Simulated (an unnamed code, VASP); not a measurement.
# HC2F (H-CC-F chair, 1 layer) in two plane-wave programs, part 2 of 2

One calculation is typed for both programs; each brings its own data sets. How far apart do they land? Of the first pair: The structure shown is the start of the unnamed-code relaxation below; VASP solves that cell, so the two are compared at the walk's first step.

VASP 6.6.1 and the unnamed code.

So far: Starting point; the unnamed code: relaxation, PBE; VASP: single point, PBE, start cell, pair 1.

**3. VASP: single point, PBE, start cell, pair 1 (continued)**

Level of this step: PBE; plane waves and PAW (F, C, H) (VASP).

Numbers of over 12 decimals in the logs are rounded to 6 here.

Parts of OUTCAR (step 3):

```text
ion  position               nearest neighbor table
   1  0.667  0.333  0.423-   2 1.33
   2  0.667  0.333  0.493-   1 1.33   3 1.53   3 1.53   3 1.53
   3  0.333  0.667  0.520-   4 1.07   2 1.53   2 1.53   2 1.53
   4  0.333  0.667  0.577-   3 1.07

  LATTYP: Found a hexagonal cell.
 ALAT       =     2.5080000000
 C/A-ratio  =     7.5385434609

 Subroutine GETGRP returns: Found  6 space group operations
 (whereof  6 operations were pure point group operations)

The static configuration has the point symmetry C_3v.

 Found     19 irreducible k-points:

   k-points           NKPTS =     19   k-points in BZ     NKDIM =     19   number of bands    NBANDS=     14

   dimension x,y,z NGX =    20 NGY =   20 NGZ =  144
   dimension x,y,z NGXF=    40 NGYF=   40 NGZF=  288

   ENCUT  =  520.0 eV  38.22 Ry    6.18 a.u.   4.66  4.66 35.15*2*pi/ulx,y,z

   NELECT =      16.0000    total number of electrons

 k-points in reciprocal lattice and weights: Automatic mesh
   0.00000000  0.00000000  0.00000000       0.007
   0.08333333 -0.00000000  0.00000000       0.042
   0.16666667  0.00000000  0.00000000       0.042
   0.25000000  0.00000000  0.00000000       0.042
   0.33333333  0.00000000  0.00000000       0.042
   0.41666667  0.00000000  0.00000000       0.042
   0.50000000  0.00000000  0.00000000       0.021
   0.08333333  0.08333333  0.00000000       0.042
   0.16666667  0.08333333  0.00000000       0.083
[...]
0.33333333  0.25000000  0.00000000       0.083
   0.33333333  0.33333333  0.00000000       0.014

 dipolmoment           0.000000      0.000000     -0.142431 electrons x Angstroem

 average (electrostatic) potential at core
       1 -82.7893       2 -58.9168       3 -57.3620       4 -41.4347

 E-fermi :  -1.9993

 k-point     1 :       0.0000    0.0000    0.0000
  band No.  band energies     occupation
    ...
      4      -8.6886      2.00000
      5      -6.7212      2.00000
      6      -6.7212      2.00000
      7      -3.1125      2.00000
      8      -3.1125      2.00000
      9      -0.8861      0.00000
     10       0.7009      0.00000
     11       2.2661      0.00000
     12       3.8446      0.00000
     13       4.5805      0.00000
    ...

 k-point     2 :       0.0833   -0.0000    0.0000
  band No.  band energies     occupation
    ...
      4      -8.7420      2.00000
      5      -7.0492      2.00000
      6      -6.8505      2.00000
      7      -3.7050      2.00000
      8      -3.3449      2.00000
      9      -0.6703      0.00000
     10       0.9264      0.00000
     11       2.5177      0.00000
     12       4.0436      0.00000
     13       4.7594      0.00000
    ...

 k-point     3 :       0.1667    0.0000    0.0000
  band No.  band energies     occupation
    ...
      4      -9.0992      2.00000
      5      -7.7982      2.00000
      6      -7.2064      2.00000
      7      -4.9147      2.00000
      8      -3.8464      2.00000
      9      -0.0605      0.00000
     10       1.5794      0.00000
     11       3.1610      0.00000
     12       4.2043      0.00000
     13       5.2439      0.00000
    ...

  Total        2.5434600      2.5434607      3.7906441      0.0000000      0.0000000      0.0000000
  in kB       39.5671504     39.5671609     58.9688784      0.0000000      0.0000000      0.0000000
  external PRESSURE =      46.0343966 kB  Pullay stress =       0.0000000 kB

  energy-cutoff  :      520.00
  volume of cell :      102.99
      direct lattice vectors                 reciprocal lattice vectors
     2.508000000  0.000000000  0.000000000     0.398724083  0.230203426  0.000000000
    -1.254000000  2.171992000  0.000000000     0.000000000  0.460406852  0.000000000
     0.000000000  0.000000000 18.906667000     0.000000000  0.000000000  0.052891395

 POSITION                                       TOTAL-FORCE (eV/Angst)
 -----------------------------------------------------------------------------------
      1.25400      0.72400      8.00000        -0.000000      0.000000     -2.121683
      1.25400      0.72400      9.33000         0.000000      0.000000      2.396979
      0.00000      1.44799      9.83667        -0.000000     -0.000000     -1.368226
      0.00000      1.44799     10.90667         0.000000      0.000000      1.092930
 -----------------------------------------------------------------------------------
    total drift:                                0.000000      0.000935     -0.000460

  FREE ENERGIE OF THE ION-ELECTRON SYSTEM (eV)
  ---------------------------------------------------
  free  energy   TOTEN  =       -25.2970298105 eV

  energy  without entropy=      -25.2970298105  energy(sigma->0) =      -25.29702981

 vacuum level on the upper side and lower side of the slab         0.014         4.744

 total charge
# of ion       s       p       d       tot
------------------------------------------
    1        1.755   4.407   0.000   6.162
    2        0.827   1.704   0.000   2.531
    3        0.851   1.806   0.000   2.656
    4        0.675   0.050   0.000   0.725
--------------------------------------------------
tot          4.108   7.966   0.000  12.074

[... 3 further parts left out ...]
```

**4. Side by side**

Known differences besides the potentials themselves: the cutoff is 420 eV in the unnamed code and 520 eV in VASP. Total energies have different zeros and are not compared.

Forces (eV/Å; atoms numbered as in POSCAR):

| atom | unnamed code x, y, z | VASP x, y, z |
| --- | --- | --- |
| F1 | 0.000, 0.000, -1.667 | 0.000, 0.000, -2.122 |
| C2 | 0.000, 0.000, 1.992 | 0.000, 0.000, 2.397 |
| C3 | 0.000, 0.000, -1.390 | 0.000, 0.000, -1.368 |
| H4 | 0.000, 0.000, 1.064 | 0.000, 0.000, 1.093 |

The forces differ by 176 meV/Å r.m.s., which is 16.7 % of the r.m.s. force of 1.053 eV/Å (both taken over all components). Where the cell holds vacuum, a pressure given here is an average over it and none of the material.

**5. The unnamed code: relaxation, PBE**

This run makes the geometry at which the two programs are then compared.

The structure compared here is the end of the unnamed-code relaxation.

This is the run of step 2 again, met here at its other cell.

**6. VASP: single point, PBE, cell relaxed in part, pair 2**

The same cell, functional, mesh and smearing now go to VASP, with its own data sets.

Input file INCAR:

```
SYSTEM = HC2F
PREC = Accurate
ENCUT = 600
EDIFF = 1E-06
NELM = 120
ISMEAR = -1
SIGMA = 0.05
LREAL = .FALSE.
ALGO = Normal
GGA = PE
NBANDS = 14
LORBIT = 11
LWAVE = .FALSE.
LCHARG = .FALSE.
ISIF = 2
LDIPOL = .TRUE.
IDIPOL = 3
DIPOL = 0.5 0.5 0.504
LVHAR = .TRUE.
LASPH = .TRUE.
GGA_COMPAT = .FALSE.
EFERMI = MIDGAP
NELMDL = -8
```

Input file POSCAR:

```
HC2F
1.0
    2.5732335063      0.0000000000      0.0000000000
   -1.2866167532      2.2284855863      0.0000000000
    0.0000000000      0.0000000000     18.9066666667
F C H
1 2 1
Direct
    0.6666666667      0.3333333333      0.4217347149
    0.6666666667      0.3333333333      0.4944138584
    0.3333333333      0.6666666667      0.5195762894
    0.3333333333      0.6666666667      0.5780269004
```

Input file KPOINTS:

```
Automatic mesh
0
Gamma
12 12 1
0 0 0
```

The projector-augmented-wave data sets are F, C and H (PBE family, release 64).

Started as:

```console
$ mpirun -np 1 vasp_std
```

What it wrote:

```text
[... set-up lines as in an earlier step ...]
 entering main loop
       N       E                     dE             d eps       ncg     rms          rms(c)
DAV:   1     0.139708516877E+03    0.13971E+03   -0.71738E+03   532   0.101E+03
DAV:   2    -0.132510952935E+02   -0.15296E+03   -0.13586E+03   844   0.225E+02
DAV:   3    -0.267238362972E+02   -0.13473E+02   -0.13349E+02   670   0.821E+01
DAV:   4    -0.269228241843E+02   -0.19899E+00   -0.19808E+00   726   0.119E+01
[...]
DAV:  24    -0.254506551573E+02   -0.30789E-05   -0.70340E-08   476   0.191E-03    0.228E-04
DAV:  25    -0.254506563823E+02   -0.12250E-05   -0.26056E-08   488   0.974E-04    0.177E-04
DAV:  26    -0.254506571860E+02   -0.80368E-06   -0.73964E-09   434   0.645E-04
   1 F= -.25450657E+02 E0= -.25450657E+02  d E =-.263349E-12
```

OUTCAR, selected parts (step 6):

```text
  Total       -0.0697310     -0.0697310      0.4494119      0.0000000      0.0000000      0.0000000
  in kB       -1.0304639     -1.0304639      6.6412697      0.0000000      0.0000000      0.0000000
  external PRESSURE =       1.5267806 kB  Pullay stress =       0.0000000 kB

 POSITION                                       TOTAL-FORCE (eV/Angst)
 -----------------------------------------------------------------------------------
      1.28662      0.74283      7.97360        -0.000000      0.000000     -0.376029
      1.28662      0.74283      9.34772        -0.000000     -0.000000      0.341527
     -0.00000      1.48566      9.82346         0.000000      0.000000      0.008829
     -0.00000      1.48566     10.92856         0.000000      0.000000      0.025673
 -----------------------------------------------------------------------------------
    total drift:                               -0.000000      0.000000      0.000174

  FREE ENERGIE OF THE ION-ELECTRON SYSTEM (eV)
  ---------------------------------------------------
  free  energy   TOTEN  =       -25.4506571860 eV

  energy  without entropy=      -25.4506571860  energy(sigma->0) =      -25.45065719

[... 1 part as in an earlier step ...]

[... 2 further parts left out ...]
[key lines of the parts left out:]
E-fermi :  -2.4295
```

**7. Differences**

What differs besides the data sets and the points named for the pairs above, as far as they apply: the cutoff is 420 eV in the unnamed code and 600 eV in VASP; the unnamed code's pressure holds a Pulay correction, VASP's none. Total energies have different zeros and are not compared.

The two programs side by side:

| quantity | unnamed code | VASP | difference |
| --- | --- | --- | --- |
| pressure (GPa) | 0.00 | 0.15 | -0.15 |
| gap on the k mesh (eV) | 2.635 | 2.618 | +0.017 |

Forces (eV/Å; atoms numbered as in POSCAR):

| atom | unnamed code x, y, z | VASP x, y, z |
| --- | --- | --- |
| F1 | 0.000, 0.000, 0.000 | 0.000, 0.000, -0.376 |
| C2 | 0.000, 0.000, 0.000 | 0.000, 0.000, 0.342 |
| C3 | 0.000, 0.000, 0.000 | 0.000, 0.000, 0.009 |
| H4 | 0.000, 0.000, 0.000 | 0.000, 0.000, 0.026 |

The forces differ by 147 meV/Å r.m.s., where the r.m.s. force is 0.000 eV/Å in the unnamed code and 0.147 eV/Å in VASP: the atoms lie near their places of rest in the unnamed code, so a percentage would say little (all taken over all components). A gap on the mesh is an upper bound, since the band edges may lie between its points. Where the cell holds vacuum, a pressure given here is an average over it and none of the material.

**8. Outcome**

```yaml
r_m_s_force_difference_single_point_pbe_start_cell_pair_1: 17 % of the r.m.s. force
r_m_s_force_difference_single_point_pbe_cell_relaxed_in_part_pair_2: 147 meV/Å
```

The r.m.s. force difference is 147 meV/Å (single point, PBE, cell relaxed in part, pair 2), beyond the 12 meV/Å picked in this series as the mark of a large difference. What causes the difference of the single point, PBE, start cell, pair 1 pair stays open here. What causes the difference of the single point, PBE, cell relaxed in part, pair 2 pair stays open here. How closely two codes agree says nothing of how well the functional describes the real material.

[Lines on the potential files, build, host, timing and source positions are cut from VASP's logs without a mark.]

[Logs are printed without paths, hosts, clocks, repeated set-up lines and the standing remarks that a program may print on its own settings, such as how far it seeks lower states.]

[Hosts, paths, dates, database ids (printed as entryN), source tags and the programs' standing remarks are cut or masked in the printed files.]

[VASP runs that did not converge can be left out without a line of their own.]
